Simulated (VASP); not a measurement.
# CaNiN3 (Pm-3m) in VASP: single point with r2SCAN

Aim: the single point of CaNiN3 with r2SCAN.

All numbers are computed with VASP 6.6.1; they aren't measurements. Logs are shortened: lines on timing, memory, paths and dates and some standing lists are left out, and cuts for length are marked.

### Step 1. The cell of the first run

Symmetry: Pm-3m, No. 221, cubic system. Conventional cell: a = 3.637 Å, b = 3.637 Å, c = 3.637 Å, α = 90.00°, β = 90.00°, γ = 90.00°. N (site symmetry 4/mmm) has 2 Ni at 1.82 Å within 2.4 Å. Within 3.4 Å of Ca (site symmetry m-3m) lie 12 N at 2.57 Å and 8 Ni at 3.15 Å. Ni (site symmetry m-3m) has 6 N at 1.82 Å within 2.4 Å.

### Step 2. Single point, r2SCAN

File POSCAR:

```
CaNiN3
1.0
    3.6368650000      0.0000000000      0.0000000000
    0.0000000000      3.6368650000      0.0000000000
    0.0000000000      0.0000000000      3.6368650000
N Ca Ni
3 1 1
Direct
    0.5000000000      0.0000000000      0.0000000000
    0.0000000000      0.5000000000      0.0000000000
    0.0000000000      0.0000000000      0.5000000000
    0.5000000000      0.5000000000      0.5000000000
    0.0000000000      0.0000000000      0.0000000000
```

File INCAR.step1:

```
SYSTEM = CaNiN3
PREC = Accurate
ENCUT = 660
ISMEAR = -1
SIGMA = 0.0168
LREAL = .False.
LASPH = .True.
NELM = 120
NBANDS = 26
GGA = PE
ALGO = Normal
EDIFF = 1E-5
LWAVE = .True.
LCHARG = .False.
GGA_COMPAT = .False.
```

File INCAR.step2:

```
SYSTEM = CaNiN3
PREC = Accurate
ENCUT = 660
EDIFF = 1E-6
ISMEAR = -1
SIGMA = 0.0168
LREAL = .False.
LASPH = .True.
NELM = 120
ALGO = Normal
ISIF = 2
LWAVE = .False.
LCHARG = .False.
METAGGA = R2SCAN
LMIXTAU = .True.
NBANDS = 26
ISTART = 1
GGA_COMPAT = .False.
```

File KPOINTS:

```
Automatic mesh
0
Gamma
  9 9 9
  0 0 0
```

Potentials or basis: VASP PAW PBE potentials, release 64 (N, Ca_sv, Ni).

Run with:

```console
cat potpaw_PBE.64/N/POTCAR potpaw_PBE.64/Ca_sv/POTCAR potpaw_PBE.64/Ni/POTCAR > POTCAR
cp INCAR.step1 INCAR
mpirun -np 1 vasp_std > vasp.out
cp INCAR.step2 INCAR
mpirun -np 1 vasp_std > vasp.out
```

OUTCAR:

```text
SYSTEM = CaNiN3
   PREC = Accurate
   ENCUT = 660
   EDIFF = 1E-6
   ISMEAR = -1
   LREAL = .False.
   LASPH = .True.
   NELM = 120
   ISIF = 2
   METAGGA = R2SCAN
   ISTART = 1

 ion  position               nearest neighbor table
   1  0.500  0.000  0.000-   5 1.82   5 1.82
   2  0.000  0.500  0.000-   5 1.82   5 1.82
   3  0.000  0.000  0.500-   5 1.82   5 1.82
   4  0.500  0.500  0.500-
   5  0.000  0.000  0.000-   1 1.82   2 1.82   3 1.82   3 1.82   2 1.82   1 1.82

  LATTYP: Found a simple cubic cell.
 ALAT       =     3.6368650000

  Lattice vectors:

 A1 = (   3.6368650000,   0.0000000000,   0.0000000000)
 A2 = (   0.0000000000,   3.6368650000,   0.0000000000)
 A3 = (   0.0000000000,   0.0000000000,   3.6368650000)

Analysis of symmetry for initial positions (statically):
=====================================================================
 Subroutine PRICEL returns:
 Original cell was already a primitive cell.

 Routine SETGRP: Setting up the symmetry group for a
 simple cubic supercell.

 Subroutine GETGRP returns: Found 48 space group operations
 (whereof 48 operations were pure point group operations)
 out of a pool of 48 trial point group operations.

The static configuration has the point symmetry O_h .

Analysis of symmetry for dynamics (positions and initial velocities):
=====================================================================
 Subroutine PRICEL returns:
 Original cell was already a primitive cell.

 Routine SETGRP: Setting up the symmetry group for a
 simple cubic supercell.

 Subroutine GETGRP returns: Found 48 space group operations
 (whereof 48 operations were pure point group operations)
 out of a pool of 48 trial point group operations.

The dynamic configuration has the point symmetry O_h .

 Subroutine INISYM returns: Found 48 space group operations
 (whereof 48 operations are pure point group operations),
 and found     1 'primitive' translations

----------------------------------------------------------------------------------------

                                     Primitive cell

  volume of cell :      48.1040

  direct lattice vectors                    reciprocal lattice vectors
     3.636865000  0.000000000  0.000000000     0.274962090  0.000000000  0.000000000
     0.000000000  3.636865000  0.000000000     0.000000000  0.274962090  0.000000000
     0.000000000  0.000000000  3.636865000     0.000000000  0.000000000  0.274962090

  length of vectors
     3.636865000  3.636865000  3.636865000     0.274962090  0.274962090  0.274962090

  position of ions in fractional coordinates (direct lattice)
     0.500000000  0.000000000  0.000000000
     0.000000000  0.500000000  0.000000000
     0.000000000  0.000000000  0.500000000
     0.500000000  0.500000000  0.500000000
     0.000000000  0.000000000  0.000000000

  ion indices of the primitive-cell ions
   primitive index   ion index
                 1           1
                 2           2
                 3           3
                 4           4
                 5           5

----------------------------------------------------------------------------------------

 KPOINTS: Automatic mesh

Automatic generation of k-mesh.
 Grid dimensions read from file:
 generate k-points for:    9    9    9

 Generating k-lattice:

  Cartesian coordinates                     Fractional coordinates (reciprocal lattice)
     0.030551343  0.000000000  0.000000000     0.111111111  0.000000000  0.000000000
     0.000000000  0.030551343  0.000000000     0.000000000  0.111111111  0.000000000
     0.000000000  0.000000000  0.030551343     0.000000000  0.000000000  0.111111111

  Length of vectors
     0.030551343  0.030551343  0.030551343

  Shift w.r.t. Gamma in fractional coordinates (k-lattice)
     0.000000000  0.000000000  0.000000000

 Subroutine IBZKPT returns following result:
 ===========================================

 Found     35 irreducible k-points:

 Following reciprocal coordinates:
            Coordinates               Weight
  0.000000  0.000000  0.000000      1.000000
  0.111111  0.000000  0.000000      6.000000
  0.222222  0.000000  0.000000      6.000000
  0.333333  0.000000  0.000000      6.000000
  0.444444  0.000000  0.000000      6.000000
  0.111111  0.111111  0.000000     12.000000
[... 16 lines left out ...]
  0.333333  0.333333  0.111111     24.000000
  0.444444  0.333333  0.111111     48.000000
 [... further k-points ...]
   k-points           NKPTS =     35   k-points in BZ     NKDIM =     35   number of bands    NBANDS=     26
   number of dos      NEDOS =    301   number of ions     NIONS =      5
   total plane-waves  NPLWV =  27000
   dimension x,y,z NGX =    30 NGY =   30 NGZ =   30
   dimension x,y,z NGXF=    60 NGYF=   60 NGZF=   60
   ions per type =               3   1   1
   NGX,Y,Z   is equivalent  to a cutoff of  13.71, 13.71, 13.71 a.u.
   NGXF,Y,Z  is equivalent  to a cutoff of  27.43, 27.43, 27.43 a.u.
 SYSTEM =  CaNiN3
   PREC   = accura    normal or accurate (medium, high low for compatibility)
   ISTART =      1    job   : 0-new  1-cont  2-samecut
   ICHARG =      0    charge: 1-file 2-atom 10-const
   ISPIN  =      1    spin polarized calculation?
   LNONCOLLINEAR =      F non collinear calculations
   LSORBIT =      F    spin-orbit coupling
   LASPH  =      T    aspherical Exc in radial PAW
   ENCUT  =  660.0 eV  48.51 Ry    6.96 a.u.   7.62  7.62  7.62*2*pi/ulx,y,z
   NELM   =    120;   NELMIN=  2; NELMDL=  0     # of ELM steps
   EDIFF  = 0.1E-05   stopping-criterion for ELM
   LREAL  =      F    real-space projection
   EDIFFG = 0.1E-04   stopping-criterion for IOM
   NSW    =      0    number of steps for IOM
   IBRION =     -1    ionic relax: 0-MD 1-quasi-New 2-CG
   NFREE  =      0    steps in history (QN), initial steepest desc. (CG)
   ISIF   =      2    stress and relaxation
   ISYM   =      2    0-nonsym 1-usesym 2-fastsym
   POTIM  = 0.5000    time-step for ionic-motion
   TEBEG  =    0.0;   TEEND  =   0.0 temperature during run
   PSTRESS=    0.0 pullay stress
   NELECT =      35.0000    total number of electrons
   NUPDOWN=      -1.0000    fix difference up-down
   EMIN   =  10.00;   EMAX   =-10.00  energy-range for DOS
   EFERMI =   0.00;   METHOD = LEGACY
   ISMEAR =    -1;   SIGMA  =   0.02  broadening in eV -4-tet -1-fermi 0-gaus
   EFERMI_NEDOS =   21; number of points for ismear=-14 and -15
   IALGO  =     38    algorithm
   IMIX   =      4    mixing-type and parameters
     AMIX     =   0.40;   BMIX     =  1.00
     AMIX_MAG =   1.60;   BMIX_MAG =  1.00
  volume/ion in A,a.u.               =       9.62        64.92
  Fermi-wavevector in a.u.,A,eV,Ry     =   1.472438  2.782504 29.498431  2.168073
  Thomas-Fermi vector in A             =   2.587453
   LORBIT       =      0    0 simple, 1 ext, 2 COOP (PROOUT), +10 PAW based schemes
   METAGGA = R2SCAN    functional components
   LHFCALC =     F    Hartree Fock is set to
   AEXX    =    0.0000 exact exchange contribution
   IVDW    =     0    specifies the selected vdW correction
   LEPSILON=     F    determine dielectric tensor
   LRPA    =     F    only Hartree local field effects (RPA)
 non-spin polarized calculation
  energy-cutoff  :      660.00
  volume of cell :       48.10
 maximum number of plane-waves:      1875
   NGX = 15   NGY = 15   NGZ = 15

 number of electron      35.0000000 magnetization

 Free energy of the ion-electron system (eV)
  ---------------------------------------------------
  ext. energy  EPLUGINS =         0.00000000
  ---------------------------------------------------
  free energy    TOTEN  =       -42.53626555 eV

  energy without entropy =      -42.53281903  energy(sigma->0) =      -42.53454229

 E-fermi :   6.0293     XC(G=0): -13.0075

 val. band max:        6.0223765156   @ k =   0.3333   0.1111   0.1111
 cond. band min:       6.0637787226   @ k =   0.3333   0.1111   0.1111
 fundamental gap:      0.0414022070
 Fermi energy:         6.0293456430

 k-point     1 :       0.0000    0.0000    0.0000
  band No.  band energies     occupation
      1     -34.0097      2.00000
      2     -14.1888      2.00000
      3     -14.1888      2.00000
      4     -14.1888      2.00000
      5     -11.3691      2.00000
      6      -8.0139      2.00000
[... 18 lines left out ...]
     25      13.1865      0.00000
     26      13.1865      0.00000

 k-point     2 :       0.1111    0.0000    0.0000
  band No.  band energies     occupation
      1     -34.0076      2.00000
      2     -14.2660      2.00000
      3     -14.1845      2.00000
      4     -14.1845      2.00000
      5     -11.2204      2.00000
      6      -8.0379      2.00000
[... 18 lines left out ...]
     25      13.4160      0.00000
     26      13.4160      0.00000

 k-point     3 :       0.2222    0.0000    0.0000
  band No.  band energies     occupation
      1     -34.0022      2.00000
      2     -14.4424      2.00000
      3     -14.1733      2.00000
      4     -14.1733      2.00000
      5     -10.8277      2.00000
      6      -8.1403      2.00000
[... 18 lines left out ...]
     25      14.0112      0.00000
     26      14.0112      0.00000

 k-point     4 :       0.3333    0.0000    0.0000
  band No.  band energies     occupation
      1     -33.9961      2.00000
      2     -14.6189      2.00000
      3     -14.1606      2.00000
      4     -14.1606      2.00000
      5     -10.3011      2.00000
      6      -8.3751      2.00000
[... 18 lines left out ...]
     25      14.7277      0.00000
     26      14.7277      0.00000
[... 496 lines left out ...]
      1     -33.9834      2.00000
      2     -14.6125      2.00000
      3     -14.3009      2.00000
      4     -14.1725      2.00000
      5      -9.5612      2.00000
      6      -8.4480      2.00000
[... 18 lines left out ...]
     25      14.6959      0.00000
     26      15.0889      0.00000

 k-point    23 :       0.3333    0.3333    0.1111
  band No.  band energies     occupation
      1     -33.9816      2.00000
      2     -14.4997      2.00000
      3     -14.4161      2.00000
      4     -14.1679      2.00000
      5      -9.6266      2.00000
      6      -8.2009      2.00000
[... 18 lines left out ...]
     25      14.8020      0.00000
     26      14.9699      0.00000

 k-point    24 :       0.4444    0.3333    0.1111
  band No.  band energies     occupation
      1     -33.9779      2.00000
      2     -14.5398      2.00000
      3     -14.4141      2.00000
      4     -14.1572      2.00000
      5      -9.3915      2.00000
      6      -8.3013      2.00000
[... 18 lines left out ...]
     25      14.8726      0.00000
     26      15.1091      0.00000

 [... further k-points ...]

------------------------ aborting loop because EDIFF is reached ----------------------------------------

  FORCE on cell =-STRESS in cart. coord.  units (eV):
  Direction    XX          YY          ZZ          XY          YZ          ZX
  --------------------------------------------------------------------------------------
  -------------------------------------------------------------------------------------
  Total        6.8821791      6.8821791      6.8821791      0.0000000     -0.0000000      0.0000000
  in kB      229.2213202    229.2213202    229.2213202      0.0000000     -0.0000000      0.0000000
  external PRESSURE =     229.2213202 kB  Pullay stress =       0.0000000 kB

 VOLUME and BASIS-vectors are now :
 -----------------------------------------------------------------------------
  energy-cutoff  :      660.00
  volume of cell :       48.10
      direct lattice vectors                 reciprocal lattice vectors
     3.636865000  0.000000000  0.000000000     0.274962090  0.000000000  0.000000000
     0.000000000  3.636865000  0.000000000     0.000000000  0.274962090  0.000000000
     0.000000000  0.000000000  3.636865000     0.000000000  0.000000000  0.274962090

 POSITION                                       TOTAL-FORCE (eV/Angst)
 -----------------------------------------------------------------------------------
      1.81843      0.00000      0.00000         0.000000      0.000000      0.000000
      0.00000      1.81843      0.00000         0.000000      0.000000      0.000000
      0.00000      0.00000      1.81843         0.000000      0.000000      0.000000
      1.81843      1.81843      1.81843         0.000000      0.000000      0.000000
      0.00000      0.00000      0.00000         0.000000      0.000000      0.000000
 -----------------------------------------------------------------------------------
    total drift:                                0.000000     -0.000000      0.000000

  FREE ENERGIE OF THE ION-ELECTRON SYSTEM (eV)
  ---------------------------------------------------
  free  energy   TOTEN  =       -42.5362655509 eV

  energy  without entropy=      -42.5328190253  energy(sigma->0) =      -42.53454229
```

It took 3.4 min on 1 thread of Intel Xeon (Emerald Rapids), shared host; peak memory 0.21 GiB.

Results:

| Item | Value |
| --- | --- |
| Free energy | -42.5363 eV |
| Pressure | 22.9 GPa |
| Band gap on the k mesh | zero (an odd number of electrons rules out a gap without spin polarisation) |

Levels at points of the mesh, in eV from the Fermi level:
| k point | band 14 | band 15 | band 16 | band 17 | band 18 | band 19 | band 20 | band 21 | band 22 | band 23 |
| --- | --- | --- | --- | --- | --- | --- | --- | --- | --- | --- |
| (0.00, 0.00, 0.00) | -1.13 | -1.13 | -0.64 | -0.64 | -0.64 | 0.65 | 0.65 | 0.65 | 5.65 | 5.65 |

Caveat: the cell stands under pressure; the PAW data sets were made with another functional, which shifts forces and pressure a little; an odd number of electrons without spin polarisation forces a metal; a magnetic or distorted state may lie lower; the run has no spin polarisation. Spin polarisation is off, so any magnetic state and its effect on volume and gap are missing.

The gap in the log of VASP goes by the Fermi energy; the results here count the filled bands.